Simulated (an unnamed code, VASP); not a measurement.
# Si7Ge in two plane-wave programs, part 2 of 2

Aim: how closely do two programs agree when they are given the same cell, functional and k mesh? The cell is invented: As first built, before any earlier steps moved the atoms: ordered cell of the SiGe line on the Si structure. It may not be a known or stable phase. The cell comes out of the VASP series on this material, whose earlier steps may have relaxed, scaled or displaced it; both programs get it as it stands.

VASP 6.6.1 and the unnamed code.

So far. Step 4 (Side by side): The walks stopped with -0.01 GPa left in the unnamed code and -0.01 GPa in VASP; each walk ends within a tolerance, so the volume difference is uncertain by about these residues over the bulk modulus, most in soft cells.

### Step 5. VASP: zone-centre phonons, LDA

Level of this step: LDA; plane waves and PAW (Ge_d, Si); invented cell (VASP).

Second derivatives magnify differences that forces hide, and they need a tight electronic threshold.

The input, INCAR:

```
SYSTEM = Si7Ge
PREC = Accurate
ENCUT = 500
EDIFF = 1E-08
NELM = 100
ISMEAR = 0
SIGMA = 0.03
LREAL = .FALSE.
ALGO = Normal
GGA = CA
NBANDS = 29
LORBIT = 11
LWAVE = .FALSE.
LCHARG = .FALSE.
KPAR = 8
IBRION = 6
NFREE = 2
POTIM = 0.015
NSW = 1
ISIF = 2
```

The input, POSCAR:

```
Si7Ge
1.0
    5.4261796241      0.0000000000      0.0000000000
    0.0000000000      5.4261796241      0.0000000000
    0.0000000000      0.0000000000      5.4261796241
Ge Si
1 7
Direct
    0.5000000000      0.0000000000      0.5000000000
    0.2475471977      0.2524528023      0.2475471977
    0.5000000000      0.5000000000      0.0000000000
    0.2475471977      0.7475471977      0.7524528023
    0.0000000000      0.0000000000      0.0000000000
    0.7524528023      0.2524528023      0.7524528023
    0.0000000000      0.5000000000      0.5000000000
    0.7524528023      0.7475471977      0.2475471977
```

The input, KPOINTS:

```
Automatic mesh
0
Gamma
4 4 4
0 0 0
```

PAW data sets: Ge_d and Si (LDA family, release 64).

The run is started by

```console
$ mpirun -np 16 vasp_std
```

Numbers of over 12 decimals in the logs are rounded to 6 here.

What it wrote:

```text
[banner, memory and clock lines left out]
running   16 mpi-ranks, on    1 nodes
[...]
|                                                                             |
|           W    W    AA    RRRRR   N    N  II  N    N   GGGG   !!!           |
|           W    W   A  A   R    R  NN   N  II  NN   N  G    G  !!!           |
|           W    W  A    A  R    R  N N  N  II  N N  N  G       !!!           |
|           W WW W  AAAAAA  RRRRR   N  N N  II  N  N N  G  GGG   !            |
|           WW  WW  A    A  R   R   N   NN  II  N   NN  G    G                |
|           W    W  A    A  R    R  N    N  II  N    N   GGGG   !!!           |
|                                                                             |
|     For optimal performance we recommend to set                             |
|       NCORE = 2 up to number-of-cores-per-socket                            |
|     NCORE specifies how many cores store one orbital (NPAR=cpu/NCORE).      |
|     This setting can greatly improve the performance of VASP for DFT.       |
[...]
DAV:   1     0.225520789250E+03    0.22552E+03   -0.17189E+04   762   0.171E+03
DAV:   2    -0.125123396792E+02   -0.23803E+03   -0.22449E+03   650   0.466E+02
DAV:   3    -0.463290713659E+02   -0.33817E+02   -0.32345E+02   714   0.105E+02
DAV:   4    -0.478758504301E+02   -0.15468E+01   -0.15438E+01   774   0.260E+01
[...]
DAV:  12    -0.468644480726E+02    0.15235E-05   -0.47399E-06   788   0.116E-02    0.361E-03
DAV:  13    -0.468644480874E+02   -0.14792E-07   -0.36714E-07   734   0.342E-03    0.136E-03
DAV:  14    -0.468644480875E+02   -0.15461E-10   -0.31386E-08   694   0.960E-04
   1 F= -.46864448E+02 E0= -.46864448E+02  d E =-.110069E-10
[... from here on, the cycles between the ionic steps are left out ...]
   2 F= -.46863026E+02 E0= -.46863026E+02  d E =-.552209E-10
   3 F= -.46863026E+02 E0= -.46863026E+02  d E =-.552222E-10
   4 F= -.46862944E+02 E0= -.46862944E+02  d E =-.164288E-10
   5 F= -.46862918E+02 E0= -.46862918E+02  d E =-.353218E-09
   6 F= -.46862901E+02 E0= -.46862901E+02  d E =-.912437E-10
   7 F= -.46862901E+02 E0= -.46862901E+02  d E =-.912394E-10
   8 F= -.46862935E+02 E0= -.46862935E+02  d E =-.675719E-10
   9 F= -.46862935E+02 E0= -.46862935E+02  d E =-.675657E-10
 Finite differences progress:
  Degree of freedom:   4/  4
  Displacement:        2/  2
  Total:               8/  8
```

Parts of OUTCAR (step 5):

```text
  Total       -0.0027813     -0.0071744     -0.0027055      0.0000000      0.0000000     -0.1442303
  in kB       -0.0278920     -0.0719470     -0.0271317      0.0000000      0.0000000     -1.4463871
  external PRESSURE =      -0.0423236 kB  Pullay stress =       0.0000000 kB

  FREE ENERGIE OF THE ION-ELECTRON SYSTEM (eV)
  ---------------------------------------------------
  free  energy   TOTEN  =       -46.8629352804 eV

  energy  without entropy=      -46.8629352804  energy(sigma->0) =      -46.86293528

[... 2 further parts left out ...]
[key lines of the parts left out:]
E-fermi :   5.9422
```

### Step 6. The unnamed code: zone-centre phonons, LDA

The same cell, functional (in two slightly different forms), mesh and smearing now go to the unnamed code, which takes its cutoff from its data sets.

The cell comes out of the VASP series on this material, whose earlier steps may have relaxed, scaled or displaced it; both programs get it as it stands.

The input, input.yaml:

```yaml
crystal:
  lattice:
    - [5.4261796241, 0.0, 0.0]
    - [0.0, 5.4261796241, 0.0]
    - [0.0, 0.0, 5.4261796241]
  atoms:
    - { symbol: Ge, position: [0.5, 0.0, 0.5] }
    - { symbol: Si, position: [0.2475471977, 0.2524528023, 0.2475471977] }
    - { symbol: Si, position: [0.5, 0.5, 0.0] }
    - { symbol: Si, position: [0.2475471977, 0.7475471977, 0.7524528023] }
    - { symbol: Si, position: [0.0, 0.0, 0.0] }
    - { symbol: Si, position: [0.7524528023, 0.2524528023, 0.7524528023] }
    - { symbol: Si, position: [0.0, 0.5, 0.5] }
    - { symbol: Si, position: [0.7524528023, 0.7475471977, 0.2475471977] }
hamiltonian:
  xc: lda
  pseudopotentials: { kind: paw }
kpoints:
  mp_grid: { grid: [4, 4, 4] }
scf:
  occupations: { method: gaussian, width: 0.03 }
phonons:
  method: dfpt
  qpoints: [[0, 0, 0]]
```

The run is started by

```console
$ dft run input.yaml --threads 4 --pin off --max-ram 9216MiB --backend cpu --events-out ev --progress --plain --runs-dir out
```

What it wrote:

```text
[...]
Crystal: 8 atoms, lattice volume = 159.765 Å³
Basis set: ecut = 420 eV, 3119 PW (Γ), exchange–correlation on 80×80×80 points (8 copies of the dense FFT grid, shifted against one another)
Bands: 29, of which v1, the nominal top of the filled ones, is band 21 counted from 1 (20 counted from 0)
Symmetry: 24 space group operations
k-points: 36 of 64 (irreducible under 1 space group operation, time reversal used)
[...]
--- Phonons (arbitrary-q DFPT): 1 explicit q-point ---
  q = [0, 0, 0] (of the zone-centre solve; hermiticity 1.46e-6, symmetrization 4.47e-7): -0.00 -0.00 0.00 110.08 110.08 110.08 137.71 137.71 137.71 337.70 337.70 337.70 402.87 407.93 407.93 436.95 436.95 436.95 456.53 456.53 456.53 502.55 502.55 502.55
  sum rule: each row above includes the acoustic sum rule's correction from the zone centre's row sums; it moved no ω² by more than (0.29 cm⁻¹)²
[key lines of the parts left out:]
SCF converged after 10 iterations
Free energy (F): -8476.206320 eV
Fermi energy:    6.681902 eV
```

The job ended after 20 s (4 threads of Arm Neoverse V2, shared host; peak memory 0.94 GiB; 73 s of CPU time).

### Step 7. Side by side

What differs besides the data sets and the points named for the pairs above, as far as they apply: VASP uses finite displacements, the unnamed code perturbation theory. Total energies have different zeros and are not compared.

Both answers:

```
            quantity  unnamed  VASP  difference
  mode 4 to 6 (cm⁻¹)   110.1  109.3     +0.68 %
  mode 7 to 9 (cm⁻¹)   137.7  137.7     -0.01 %
mode 10 to 12 (cm⁻¹)   337.7  338.1     -0.11 %
      mode 13 (cm⁻¹)   402.9  403.3     -0.11 %
mode 14 to 15 (cm⁻¹)   407.9  408.1     -0.05 %
mode 16 to 18 (cm⁻¹)   436.9  437.4     -0.10 %
mode 19 to 21 (cm⁻¹)   456.5  457.1     -0.12 %
mode 22 to 24 (cm⁻¹)   502.6  502.5     +0.01 %
```

### Step 8. Outcome

```json
{
 "difference in volume (relaxation of cell and atoms, LDA)": "-0.045 %",
 "difference in mode 4 to 6 (zone-centre phonons, LDA)": "0.68 %"
}
```

**Reading.** The difference in mode 4 to 6 is 0.68 % (zone-centre phonons, LDA), within the 3 % picked in this series as the mark of a large difference. How closely two codes agree says nothing of how well the functional describes the real material.

[Lines on the potential files, build, host, timing and source positions are cut from VASP's logs without a mark.]

[Logs are printed without paths, hosts, clocks, repeated set-up lines and the standing remarks that a program may print on its own settings, such as how far it seeks lower states.]

[Hosts, paths, dates, database ids (printed as entryN), source tags and the programs' standing remarks are cut or masked in the printed files.]
